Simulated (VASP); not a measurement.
All values below come from PW91 GGA, VASP's PBE PAW potentials (set 64) (plane waves; VASP 6.6.1).

A VASP calculation is set up with these files.

File KPOINTS:
```
k-points along high-symmetry lines
10
Line-mode
Reciprocal
  0.000000   0.000000   0.000000 ! GAMMA
  0.000000   0.500000   0.000000 ! X

  0.000000   0.500000   0.000000 ! X
  0.500000   0.500000   0.000000 ! M

  0.500000   0.500000   0.000000 ! M
  0.000000   0.000000   0.000000 ! GAMMA

  0.000000   0.000000   0.000000 ! GAMMA
  0.000000   0.000000   0.500000 ! Z

  0.000000   0.000000   0.500000 ! Z
  0.000000   0.500000   0.500000 ! R

  0.000000   0.500000   0.500000 ! R
  0.500000   0.500000   0.500000 ! A

  0.500000   0.500000   0.500000 ! A
  0.000000   0.000000   0.500000 ! Z

  0.000000   0.500000   0.000000 ! X
  0.000000   0.500000   0.500000 ! R

  0.500000   0.500000   0.000000 ! M
  0.500000   0.500000   0.500000 ! A
```

### INCAR
```
SYSTEM = IrO2
PREC = Accurate
ENCUT = 520
EDIFF = 1E-7
NELM = 100
ALGO = Normal
LREAL = .FALSE.
LASPH = .TRUE.
ISMEAR = 0
SIGMA = 0.05
GGA = 91
LMAXMIX = 6
LWAVE = .FALSE.
LCHARG = .FALSE.
LORBIT = 11
ICHARG = 11
```

### POSCAR
```
IrO2
1
    4.5472708544     0.0000000000     0.0000000000
    0.0000000000     4.5472708544     0.0000000000
    0.0000000000     0.0000000000     3.1913239969
Ir O
2 4
Direct
  0.0000000000   0.0000000000   0.0000000000
  0.5000000000   0.5000000000   0.5000000000
  0.3082941995   0.3082941995   0.0000000000
  0.8082941995   0.1917058005   0.5000000000
  0.1917058005   0.8082941995   0.5000000000
  0.6917058005   0.6917058005   0.0000000000
```

POTCAR, in this order: Ir O (PBE.64 set). Program: vasp_std. Read from the step before: CHGCAR.

Output

**OUTCAR**
```
 ion  position               nearest neighbor table
   1  0.000  0.000  0.000-   3 1.98   6 1.98   5 2.02   4 2.02   4 2.02   5 2.02
   2  0.500  0.500  0.500-   4 1.98   5 1.98   3 2.02   6 2.02   3 2.02   6 2.02
   3  0.308  0.308  0.000-   1 1.98   2 2.02   2 2.02
   4  0.808  0.192  0.500-   2 1.98   1 2.02   1 2.02
   5  0.192  0.808  0.500-   2 1.98   1 2.02   1 2.02
   6  0.692  0.692  0.000-   1 1.98   2 2.02   2 2.02
  LATTYP: Found a simple tetragonal cell.
 ALAT       =     4.5472708544
 C/A-ratio  =     0.7018108441
 Subroutine PRICEL returns:
 Original cell was already a primitive cell.
 Subroutine GETGRP returns: Found 16 space group operations
The static configuration has the point symmetry D_2h.
 The point group associated with its full space group is D_4h.
The dynamic configuration has the point symmetry D_2h.
 Subroutine INISYM returns: Found 16 space group operations
   k-points           NKPTS =     90   k-points in BZ     NKDIM =     90   number of bands    NBANDS=     25
   number of dos      NEDOS =    301   number of ions     NIONS =      6
   total plane-waves  NPLWV =  31104
   dimension x,y,z NGX =    36 NGY =   36 NGZ =   24
   dimension x,y,z NGXF=    72 NGYF=   72 NGZF=   48
   ions per type =               2   4
   PREC   = accura    normal or accurate (medium, high low for compatibility)
   ISTART =      0    job   : 0-new  1-cont  2-samecut
...
```

OSZICAR:
```
       N       E                     dE             d eps       ncg     rms          rms(c)
DAV:   1     0.455147374290E+03    0.45515E+03   -0.21585E+04  4500   0.166E+03
DAV:   2     0.534984154097E+01   -0.44980E+03   -0.44007E+03  4724   0.466E+02
DAV:   3    -0.408502614819E+02   -0.46200E+02   -0.44284E+02  6138   0.147E+02
DAV:   4    -0.425664879666E+02   -0.17162E+01   -0.16997E+01  5435   0.296E+01
DAV:   5    -0.426192367650E+02   -0.52749E-01   -0.52697E-01  6248   0.472E+00
DAV:   6    -0.426203640684E+02   -0.11273E-02   -0.11271E-02  5889   0.603E-01
DAV:   7    -0.426203888872E+02   -0.24819E-04   -0.24816E-04  6573   0.820E-02
DAV:   8    -0.426203893667E+02   -0.47946E-06   -0.47979E-06  5549   0.913E-03
DAV:   9    -0.426203893839E+02   -0.17239E-07   -0.16984E-07  4545   0.140E-03
   1 F= -.42620389E+02 E0= -.42618910E+02  d E =-.295944E-02
```

**OUTCAR**
```
 val. band max:        5.8087166958   @ k =   0.3333   0.5000   0.0000

 cond. band min:       5.8247223531   @ k =   0.3889   0.3889   0.5000



 k-point     1 :       0.0000    0.0000    0.0000
  band No.  band energies     occupation
      1     -15.1598      2.00000
      2     -14.0088      2.00000
      3     -13.0205      2.00000
      4     -13.0205      2.00000
      5      -3.7917      2.00000
      6      -3.5527      2.00000
      7      -1.9874      2.00000
      8      -1.9874      2.00000
      9      -1.8478      2.00000
     10       0.7450      2.00000
     11       0.9967      2.00000
     12       0.9967      2.00000
     13       2.2685      2.00000
     14       2.9298      2.00000
     15       2.9298      2.00000
     16       3.2029      2.00000
     17       3.3695      2.00000
     18       3.3695      2.00000
     19       3.4278      2.00000
     20       3.5331      2.00000
     21       3.5835      2.00000
     22       6.3488      0.00000
     23       6.8859      0.00000
     24       9.7016      0.00000
     25       9.7235      0.00000

 k-point     2 :       0.0000    0.0556    0.0000
  band No.  band energies     occupation
      1     -15.1483      2.00000
      2     -14.0072      2.00000
      3     -13.0359      2.00000
      4     -13.0272      2.00000
      5      -3.7611      2.00000
      6      -3.5297      2.00000
      7      -1.9849      2.00000
      8      -1.9833      2.00000
      9      -1.8277      2.00000
     10       0.7323      2.00000
     11       0.9407      2.00000
     12       0.9570      2.00000
     13       2.1972      2.00000
     14       2.7856      2.00000
     15       2.8657      2.00000
     16       3.2535      2.00000
     17       3.3985      2.00000
     18       3.4389      2.00000
     19       3.4888      2.00000
     20       3.5584      2.00000
     21       3.6460      2.00000
     22       6.4034      0.00000
     23       6.8625      0.00000
     24       9.6876      0.00000
...
```

The density is held fixed in this step, so its total energy and stress have no physical meaning. Unless said otherwise, spin-orbit coupling is left out, though it shifts the bands of the heavy elements here.

The compound is IrO2 in the rutile structure. It was relaxed first.
